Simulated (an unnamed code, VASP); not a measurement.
**TlSe4Cl: VASP beside the unnamed code**

Aim: how closely do two programs agree when they are given the same cell, functional and k mesh? The cell is generated by rule, not measured, and may not be a known phase. The cell is taken from a series of runs on this material, whose earlier steps may have relaxed, scaled, displaced or heated it; both programs get it as it stands.

Program: the unnamed code. Level of theory: plane waves, with VASP 6.6.1 beside it; PBEsol. Results are calculated unless marked as measured.

The structure was built from a prototype and need not be the compound's stable phase.

### 1. Starting point

Symmetry: F-43m, No. 216, cubic system. Conventional cell: a = 9.706 Å, b = 9.706 Å, c = 9.706 Å, α = 90.00°, β = 90.00°, γ = 90.00°. Nearest to Tl lie 12 Se at 3.97 Å. Nearest to Cl lie 4 Se at 2.54 Å. Nearest to Se lie 1 Cl at 2.54 Å and 3 Se at 2.72 Å. Farther neighbours and most contacts between anions are not listed.

As a file:

```xyz
6
Lattice="0.0000 4.8529 4.8529 4.8529 0.0000 4.8529 4.8529 4.8529 0.0000" Properties=species:S:1:pos:R:3 pbc="T T T"
Tl    4.8529    4.8529    4.8529
Cl    0.0000    0.0000    0.0000
Se    1.4664    1.4664    1.4664
Se    1.4664    3.3865    3.3865
Se    3.3865    3.3865    1.4664
Se    3.3865    1.4664    3.3865
```

### 2. VASP: zone-centre phonons, PBEsol

Second derivatives magnify differences that forces hide, and they need a tight electronic threshold.

Lines of VASP's logs that name or quote its potential files are left out.

Contents of INCAR:

```
SYSTEM = TlSe4Cl
PREC = Accurate
ENCUT = 500
EDIFF = 1E-08
NELM = 120
ISMEAR = 1
SIGMA = 0.2
LREAL = .FALSE.
ALGO = Normal
GGA = PS
NBANDS = 28
LORBIT = 11
LWAVE = .FALSE.
LCHARG = .FALSE.
ISIF = 2
IBRION = 8
LASPH = .TRUE.
GGA_COMPAT = .FALSE.
KPAR = 2
```

Contents of POSCAR:

```
TlSe4Cl
1.0
    0.0000000000      4.8529202603      4.8529202603
    4.8529202603      0.0000000000      4.8529202603
    4.8529202603      4.8529202603      0.0000000000
Tl Cl Se
1 1 4
Direct
    0.5000000000      0.5000000000      0.5000000000
    0.0000000000      0.0000000000      0.0000000000
    0.1510856002      0.1510856002      0.1510856002
    0.5467431995      0.1510856002      0.1510856002
    0.1510856002      0.1510856002      0.5467431995
    0.1510856002      0.5467431995      0.1510856002
```

Contents of KPOINTS:

```
Automatic mesh
0
Gamma
6 6 6
0 0 0
```

Potentials, in the order of the species: Tl_d, Cl and Se (PBE family, release 64).

On the command line:

```sh
$ mpirun -np 2 vasp_std
```

Numbers of over 12 decimals in the logs are rounded to 6 here.

What it wrote:

```text
[banner, memory and clock lines left out]
running    2 mpi-ranks, on    1 nodes
 distrk:  each k-point on    1 cores,    2 groups
 distr:  one band on    1 cores,    1 groups

 POSCAR found type information on POSCAR TlClSe
 POSCAR found :  3 types and       6 ions
|                                                                             |
|               ----> ADVICE to this user running VASP <----                  |
|                                                                             |
|     You enforced a specific xc type in the INCAR file but a different       |
|     [... a line on the potential file left out ...]
|     I HOPE YOU KNOW WHAT YOU ARE DOING!                                     |
|                                                                             |

 LDA part: xc-table for (Slater+PW92), standard interpolation
 POSCAR, INCAR and KPOINTS ok, starting setup
 FFT: planning ... GRIDC
 FFT: planning ... GRID_SOFT
 FFT: planning ... GRID
 WAVECAR not read
 entering main loop
       N       E                     dE             d eps       ncg     rms          rms(c)
DAV:   1     0.258536232095E+03    0.25854E+03   -0.17818E+04   896   0.125E+03
DAV:   2     0.669693036958E+01   -0.25184E+03   -0.24519E+03  1120   0.236E+02
DAV:   3    -0.169027821463E+02   -0.23600E+02   -0.23214E+02  1080   0.689E+01
DAV:   4    -0.174708522708E+02   -0.56807E+00   -0.55637E+00  1128   0.106E+01
DAV:   5    -0.174801562517E+02   -0.93040E-02   -0.92838E-02  1108   0.140E+00    0.108E+01
DAV:   6    -0.171874026345E+02    0.29275E+00   -0.23328E-01  1116   0.218E+00    0.660E+00
DAV:   7    -0.170874262504E+02    0.99976E-01   -0.41908E-01  1136   0.269E+00    0.655E-01
DAV:   8    -0.170880699629E+02   -0.64371E-03   -0.55555E-02  1060   0.121E+00    0.195E-01
DAV:   9    -0.170890941320E+02   -0.10242E-02   -0.27203E-03  1144   0.251E-01    0.113E-01
DAV:  10    -0.170898098382E+02   -0.71571E-03   -0.48946E-04  1016   0.108E-01    0.476E-02
DAV:  11    -0.170899588427E+02   -0.14900E-03   -0.92500E-05  1076   0.517E-02    0.214E-02
DAV:  12    -0.170899827751E+02   -0.23932E-04   -0.26726E-05   972   0.258E-02    0.807E-03
DAV:  13    -0.170899834738E+02   -0.69870E-06   -0.40677E-06  1052   0.136E-02    0.352E-03
DAV:  14    -0.170899828197E+02    0.65407E-06   -0.26519E-06   932   0.905E-03    0.151E-03
DAV:  15    -0.170899827662E+02    0.53478E-07   -0.18964E-07  1048   0.283E-03    0.531E-04
DAV:  16    -0.170899827770E+02   -0.10766E-07   -0.18200E-08   892   0.794E-04    0.353E-04
DAV:  17    -0.170899827927E+02   -0.15734E-07   -0.43372E-09   656   0.346E-04    0.555E-05
DAV:  18    -0.170899827917E+02    0.10173E-08   -0.44899E-10   536   0.113E-04
   1 F= -.17089983E+02 E0= -.17087517E+02  d E =-.739725E-02
 Linear response reoptimize wavefunctions to high precision
DAV:   1    -0.170899827896E+02    0.20859E-08   -0.74463E-11   568   0.484E-05
DAV:   2    -0.170899827896E+02    0.44565E-10   -0.39836E-11   536   0.251E-05
 Linear response DOF=           3
 Linear response progress:
  Degree of freedom:   1/  3
       N       E                     dE             d eps       ncg     rms          rms(c)
RMM:   1    -0.347264285024E+00   -0.34726E+00   -0.26125E-01  4449   0.226E+00
RMM:   2    -0.348683744143E+00   -0.14195E-02   -0.35449E-03  4045   0.290E-01    0.273E-02
RMM:   3    -0.348568897115E+00    0.11485E-03   -0.15923E-04  4716   0.518E-02    0.136E-02
RMM:   4    -0.348499731016E+00    0.69166E-04   -0.13448E-05  4660   0.142E-02    0.840E-03
RMM:   5    -0.348385661867E+00    0.11407E-03   -0.42195E-06  4616   0.896E-03    0.256E-03
RMM:   6    -0.348359358057E+00    0.26304E-04   -0.11851E-06  4584   0.398E-03    0.123E-03
RMM:   7    -0.348379309323E+00   -0.19951E-04   -0.23474E-07  4167   0.169E-03    0.228E-04
RMM:   8    -0.348381469038E+00   -0.21597E-05   -0.13224E-07  4654   0.520E-04    0.108E-04
RMM:   9    -0.348382972133E+00   -0.15031E-05   -0.19865E-08  4681   0.226E-04    0.553E-05
RMM:  10    -0.348382302076E+00    0.67006E-06   -0.21216E-08  4663   0.866E-05    0.113E-05
RMM:  11    -0.348382397674E+00   -0.95598E-07   -0.24686E-08  4852   0.427E-05    0.493E-06
RMM:  12    -0.348382344918E+00    0.52756E-07   -0.20137E-08  4895   0.262E-05    0.215E-06
RMM:  13    -0.348382356915E+00   -0.11997E-07   -0.17751E-08  4561   0.206E-05    0.671E-07
RMM:  14    -0.348382368548E+00   -0.11633E-07   -0.17362E-08  4229   0.187E-05    0.362E-07
RMM:  15    -0.348382364903E+00    0.36455E-08   -0.15268E-08  3683   0.180E-05    0.128E-07
 first order change of Fermi-energy   0.74954E-04
 force on displaced ion       1 direction 1 :   0.820  -0.000   0.000
 Linear response progress:
  Degree of freedom:   2/  3
       N       E                     dE             d eps       ncg     rms          rms(c)
RMM:   1    -0.205565649567E+00   -0.20557E+00    0.29565E-02  5948   0.196E+00
RMM:   2    -0.200625702409E+00    0.49399E-02   -0.62744E-03  3868   0.353E-01    0.151E-01
RMM:   3    -0.200734897833E+00   -0.10920E-03   -0.25660E-04  4069   0.665E-02    0.865E-02
RMM:   4    -0.200937483128E+00   -0.20259E-03   -0.50864E-05  4253   0.279E-02    0.136E-02
RMM:   5    -0.200956982525E+00   -0.19499E-04   -0.87409E-06  4441   0.709E-03    0.523E-03
RMM:   6    -0.200948428268E+00    0.85543E-05   -0.97135E-07  4369   0.291E-03    0.193E-03
RMM:   7    -0.200947412152E+00    0.10161E-05   -0.39909E-07  4405   0.174E-03    0.594E-04
RMM:   8    -0.200952260032E+00   -0.48479E-05   -0.22885E-07  4286   0.880E-04    0.202E-04
RMM:   9    -0.200953209279E+00   -0.94925E-06   -0.13464E-07  4253   0.366E-04    0.968E-05
RMM:  10    -0.200953660988E+00   -0.45171E-06   -0.28091E-08  4443   0.161E-04    0.342E-05
RMM:  11    -0.200953705565E+00   -0.44577E-07   -0.22141E-08  4695   0.595E-05    0.103E-05
RMM:  12    -0.200953736799E+00   -0.31234E-07   -0.49104E-08  4488   0.308E-05    0.389E-06
RMM:  13    -0.200953733475E+00    0.33240E-08   -0.35226E-08  4687   0.225E-05    0.145E-06
 first order change of Fermi-energy  -0.29278E-03
 force on displaced ion       2 direction 1 :  -2.643  -0.000  -0.000
 Linear response progress:
  Degree of freedom:   3/  3
       N       E                     dE             d eps       ncg     rms          rms(c)
RMM:   1    -0.902055599944E-01   -0.90206E-01    0.28439E-02  8133   0.110E+00
RMM:   2    -0.878090253788E-01    0.23965E-02   -0.47069E-03  5717   0.256E-01    0.164E-01
RMM:   3    -0.878560483535E-01   -0.47023E-04   -0.10670E-03  5943   0.986E-02    0.999E-02
RMM:   4    -0.876903976186E-01    0.16565E-03   -0.20679E-04  6095   0.442E-02    0.639E-02
RMM:   5    -0.877911044974E-01   -0.10071E-03   -0.29020E-05  6376   0.266E-02    0.154E-02
RMM:   6    -0.878055978263E-01   -0.14493E-04   -0.32397E-06  6752   0.641E-03    0.645E-03
RMM:   7    -0.878109855403E-01   -0.53877E-05   -0.60634E-07  6522   0.358E-03    0.151E-03
RMM:   8    -0.878116218949E-01   -0.63635E-06   -0.14676E-07  6871   0.103E-03    0.925E-04
RMM:   9    -0.878135429942E-01   -0.19211E-05    0.35206E-07  6487   0.965E-04    0.305E-04
RMM:  10    -0.878141432972E-01   -0.60030E-06    0.41759E-07  6220   0.427E-04    0.126E-04
RMM:  11    -0.878142244134E-01   -0.81116E-07    0.27820E-07  6575   0.217E-04    0.426E-05
RMM:  12    -0.878143431408E-01   -0.11873E-06    0.79621E-08  7047   0.665E-05    0.140E-05
RMM:  13    -0.878143490604E-01   -0.59196E-08    0.94646E-08  6567   0.306E-05    0.499E-06
 first order change of Fermi-energy   0.42316E+00
 force on displaced ion       3 direction 1 :   0.263  -1.284  -1.284
 Linear response finished
```

From OUTCAR (step 2):

```text
ion  position               nearest neighbor table
   1  0.500  0.500  0.500-
   2  0.000  0.000  0.000-   4 2.54   5 2.54   6 2.54   3 2.54
   3  0.151  0.151  0.151-   2 2.54   4 2.72   5 2.72   6 2.72
   4  0.547  0.151  0.151-   2 2.54   3 2.72   5 2.72   6 2.72
   5  0.151  0.151  0.547-   2 2.54   3 2.72   4 2.72   6 2.72
   6  0.151  0.547  0.151-   2 2.54   3 2.72   4 2.72   5 2.72

  LATTYP: Found a face centered cubic cell.
 ALAT       =     9.7058405206

 Subroutine GETGRP returns: Found 24 space group operations
 (whereof 24 operations were pure point group operations)

The static configuration has the point symmetry T_d .

 Found     16 irreducible k-points:

   k-points           NKPTS =     16   k-points in BZ     NKDIM =     16   number of bands    NBANDS=     28

   dimension x,y,z NGX =    50 NGY =   50 NGZ =   50
   dimension x,y,z NGXF=   100 NGYF=  100 NGZF=  100

   ENCUT  =  500.0 eV  36.75 Ry    6.06 a.u.  12.51 12.51 12.51*2*pi/ulx,y,z

   NELECT =      44.0000    total number of electrons

 k-points in reciprocal lattice and weights: Automatic mesh
   0.00000000  0.00000000  0.00000000       0.005
   0.16666667  0.00000000  0.00000000       0.037
   0.33333333  0.00000000  0.00000000       0.037
   0.50000000  0.00000000  0.00000000       0.019
   0.16666667  0.16666667  0.00000000       0.028
   0.33333333  0.16666667  0.00000000       0.111
   0.50000000  0.16666667  0.00000000       0.111
  -0.33333333  0.16666667  0.00000000       0.111
  -0.16666667  0.16666667  0.00000000       0.056
[...]
-0.33333333  0.33333333  0.16666667       0.111
  -0.33333333  0.50000000  0.16666667       0.056

 average (electrostatic) potential at core
       1 -88.5170       2 -95.8882       3 -57.4488       4 -57.4488       5 -57.4488
       6 -57.4488

  Total        0.0243712      0.0243712      0.0243712     -0.0000000      0.0000000     -0.0000000
  in kB        0.1708234      0.1708234      0.1708234     -0.0000000      0.0000000     -0.0000000
  external PRESSURE =       0.1708234 kB  Pullay stress =       0.0000000 kB

  energy-cutoff  :      500.00
  volume of cell :      228.58
      direct lattice vectors                 reciprocal lattice vectors
     0.000000000  4.852920260  4.852920260    -0.103030747  0.103030747  0.103030747
     4.852920260  0.000000000  4.852920260     0.103030747 -0.103030747  0.103030747
     4.852920260  4.852920260  0.000000000     0.103030747  0.103030747 -0.103030747

 POSITION                                       TOTAL-FORCE (eV/Angst)
 -----------------------------------------------------------------------------------
      4.85292      4.85292      4.85292        -0.000000     -0.000000     -0.000000
      0.00000      0.00000      0.00000        -0.000000     -0.000000     -0.000000
      1.46641      1.46641      1.46641        -0.007023     -0.007023     -0.007023
      1.46641      3.38651      3.38651        -0.007023      0.007023      0.007023
      3.38651      3.38651      1.46641         0.007023      0.007023     -0.007023
      3.38651      1.46641      3.38651         0.007023     -0.007023      0.007023
 -----------------------------------------------------------------------------------
    total drift:                               -0.000001     -0.000001     -0.000001

 Eigenvectors and eigenvalues of the dynamical matrix
 ----------------------------------------------------

   1 f  =    7.099875 THz    44.609832 2PiTHz  236.826346 cm-1    29.362711 meV
             X         Y         Z           dx          dy          dz
      4.852920  4.852920  4.852920     0.000000   -0.000000   -0.000000
      0.000000  0.000000  0.000000    -0.000000   -0.000000    0.000000
      1.466413  1.466413  1.466413     0.288675    0.288675    0.288675
      1.466413  3.386508  3.386508     0.288675   -0.288675   -0.288675
      3.386508  3.386508  1.466413    -0.288675   -0.288675    0.288675
      3.386508  1.466413  3.386508    -0.288675    0.288675   -0.288675

   2 f  =    4.491300 THz    28.219671 2PiTHz  149.813647 cm-1    18.574517 meV
             X         Y         Z           dx          dy          dz
      4.852920  4.852920  4.852920    -0.001198   -0.000455   -0.023203
      0.000000  0.000000  0.000000     0.049099    0.018672    0.951261
      1.466413  1.466413  1.466413     0.005071    0.010279   -0.149319
      1.466413  3.386508  3.386508    -0.020578    0.008980   -0.150617
      3.386508  3.386508  1.466413    -0.020084   -0.014877   -0.151111
      3.386508  1.466413  3.386508     0.004578   -0.016176   -0.149813

   3 f  =    4.491300 THz    28.219671 2PiTHz  149.813647 cm-1    18.574517 meV
             X         Y         Z           dx          dy          dz
      4.852920  4.852920  4.852920     0.021008   -0.009894   -0.000890
      0.000000  0.000000  0.000000    -0.861271    0.405633    0.036492
      1.466413  1.466413  1.466413     0.141851   -0.074960   -0.011787
      1.466413  3.386508  3.386508     0.130159   -0.052184    0.010989
      3.386508  3.386508  1.466413     0.140886   -0.075925    0.000262
      3.386508  1.466413  3.386508     0.131124   -0.053149   -0.022514

   4 f  =    4.491300 THz    28.219671 2PiTHz  149.813647 cm-1    18.574517 meV
             X         Y         Z           dx          dy          dz
      4.852920  4.852920  4.852920    -0.009862   -0.021022    0.000922
      0.000000  0.000000  0.000000     0.404301    0.861841   -0.037785
      1.466413  1.466413  1.466413    -0.052948   -0.131249    0.022708
      1.466413  3.386508  3.386508    -0.074740   -0.141940    0.012016
      3.386508  3.386508  1.466413    -0.051949   -0.130249   -0.010775
      3.386508  1.466413  3.386508    -0.075739   -0.140941   -0.000083

   5 f  =    0.010388 THz     0.065269 2PiTHz    0.346500 cm-1     0.042961 meV
             X         Y         Z           dx          dy          dz
      4.852920  4.852920  4.852920    -0.141683   -0.276064   -0.514245
      0.000000  0.000000  0.000000    -0.059908   -0.116728   -0.217439
      1.466413  1.466413  1.466413    -0.091012   -0.175554   -0.325398
      1.466413  3.386508  3.386508    -0.087828   -0.174983   -0.324827
      3.386508  3.386508  1.466413    -0.088941   -0.173482   -0.323715
      3.386508  1.466413  3.386508    -0.089900   -0.172911   -0.324286

   6 f  =    0.010388 THz     0.065269 2PiTHz    0.346500 cm-1     0.042961 meV
             X         Y         Z           dx          dy          dz
      4.852920  4.852920  4.852920    -0.562364    0.206212    0.044238
      0.000000  0.000000  0.000000    -0.237785    0.087193    0.018705
      1.466413  1.466413  1.466413    -0.354421    0.129103    0.027203
      1.466413  3.386508  3.386508    -0.355430    0.131369    0.029468
      3.386508  3.386508  1.466413    -0.354599    0.128925    0.028638
      3.386508  1.466413  3.386508    -0.355252    0.131191    0.026372

   7 f  =    0.010388 THz     0.065269 2PiTHz    0.346500 cm-1     0.042961 meV
             X         Y         Z           dx          dy          dz
      4.852920  4.852920  4.852920     0.156226    0.491934   -0.307129
      0.000000  0.000000  0.000000     0.066057    0.208005   -0.129864
      1.466413  1.466413  1.466413     0.098972    0.310171   -0.192533
      1.466413  3.386508  3.386508     0.098227    0.309542   -0.193163
      3.386508  3.386508  1.466413     0.100209    0.311408   -0.195145
      3.386508  1.466413  3.386508     0.096990    0.310779   -0.194515

   8 f/i=    0.461427 THz     2.899229 2PiTHz   15.391536 cm-1     1.908306 meV
             X         Y         Z           dx          dy          dz
      4.852920  4.852920  4.852920     0.000000   -0.000000   -0.000000
      0.000000  0.000000  0.000000     0.000000   -0.000000   -0.000000
      1.466413  1.466413  1.466413     0.449941   -0.214109   -0.235832
      1.466413  3.386508  3.386508    -0.449941   -0.406347   -0.043594
      3.386508  3.386508  1.466413    -0.170514    0.406347    0.235832
      3.386508  1.466413  3.386508     0.170514    0.214109    0.043594

   9 f/i=    0.461427 THz     2.899229 2PiTHz   15.391536 cm-1     1.908306 meV
             X         Y         Z           dx          dy          dz
      4.852920  4.852920  4.852920    -0.000000   -0.000000    0.000000
      0.000000  0.000000  0.000000    -0.000000   -0.000000    0.000000
      1.466413  1.466413  1.466413     0.054626    0.385586   -0.440212
      1.466413  3.386508  3.386508    -0.054626   -0.050338   -0.004288
      3.386508  3.386508  1.466413     0.389873    0.050338    0.440212
      3.386508  1.466413  3.386508    -0.389873   -0.385586    0.004288

  10 f/i=    0.461427 THz     2.899229 2PiTHz   15.391536 cm-1     1.908306 meV
             X         Y         Z           dx          dy          dz
      4.852920  4.852920  4.852920     0.000000    0.000000    0.000000
      0.000000  0.000000  0.000000     0.000000    0.000000    0.000000
      1.466413  1.466413  1.466413     0.211113   -0.235544    0.024431
      1.466413  3.386508  3.386508    -0.211113    0.286964   -0.498077
      3.386508  3.386508  1.466413     0.262533   -0.286964   -0.024431
      3.386508  1.466413  3.386508    -0.262533    0.235544    0.498077

  11 f/i=    1.008362 THz     6.335728 2PiTHz   33.635348 cm-1     4.170250 meV
             X         Y         Z           dx          dy          dz
      4.852920  4.852920  4.852920     0.130510   -0.738726   -0.222113
      0.000000  0.000000  0.000000    -0.025447    0.144037    0.043308
      1.466413  1.466413  1.466413     0.041919    0.276568    0.137109
      1.466413  3.386508  3.386508    -0.136634    0.300821    0.161362
      3.386508  3.386508  1.466413     0.000644    0.235293    0.024084
      3.386508  1.466413  3.386508    -0.095359    0.259546   -0.000169

  12 f/i=    1.008362 THz     6.335728 2PiTHz   33.635348 cm-1     4.170250 meV
             X         Y         Z           dx          dy          dz
      4.852920  4.852920  4.852920    -0.769154   -0.141780    0.019604
      0.000000  0.000000  0.000000     0.149970    0.027644   -0.003822
      1.466413  1.466413  1.466413     0.290450    0.121092    0.077526
      1.466413  3.386508  3.386508     0.267746   -0.021841   -0.065406
      3.386508  3.386508  1.466413     0.294093    0.124735   -0.091753
      3.386508  1.466413  3.386508     0.264103   -0.018198    0.051179

  13 f/i=    1.008362 THz     6.335728 2PiTHz   33.635348 cm-1     4.170250 meV
             X         Y         Z           dx          dy          dz
      4.852920  4.852920  4.852920    -0.058762    0.215094   -0.749910
      0.000000  0.000000  0.000000     0.011457   -0.041939    0.146218
      1.466413  1.466413  1.466413     0.071015   -0.002912    0.257589
      1.466413  3.386508  3.386508    -0.028370   -0.013831    0.246670
      3.386508  3.386508  1.466413    -0.068341   -0.142268    0.286641
      3.386508  1.466413  3.386508     0.110986   -0.153188    0.297560
    [... 43 further lines ...]
      3.386508  3.386508  1.466413    -0.444470    0.005652   -0.011276
      3.386508  1.466413  3.386508     0.385790   -0.359737    0.354114

 ELASTIC MODULI CONTR FROM IONIC RELAXATION (kBar)
 Direction    XX          YY          ZZ          XY          YZ          ZX
 --------------------------------------------------------------------------------
 XX         -45.8084    -45.8084    -45.8084      0.0000      0.0000      0.0000
 YY         -45.8084    -45.8084    -45.8084      0.0000     -0.0000     -0.0000
 ZZ         -45.8084    -45.8084    -45.8084     -0.0000      0.0000     -0.0000
 XY           0.0000      0.0000     -0.0000   -239.4452      0.0000      0.0000
 YZ           0.0000     -0.0000      0.0000      0.0000   -239.4452      0.0000
 ZX           0.0000     -0.0000     -0.0000      0.0000      0.0000   -239.4452
 --------------------------------------------------------------------------------
```

The k-mesh is coarse for a metal.

(Continued in part 2 of 2.)

[Lines on the potential files, build, host, timing and source positions are cut from VASP's logs without a mark.]

[Logs are printed without paths, hosts, clocks, repeated set-up lines and the standing remarks that a program may print on its own settings, such as how far it seeks lower states.]

[Hosts, paths, dates, database ids (printed as entryN), source tags and the programs' standing remarks are cut or masked in the printed files.]

[VASP runs that did not converge can be left out without a line of their own.]
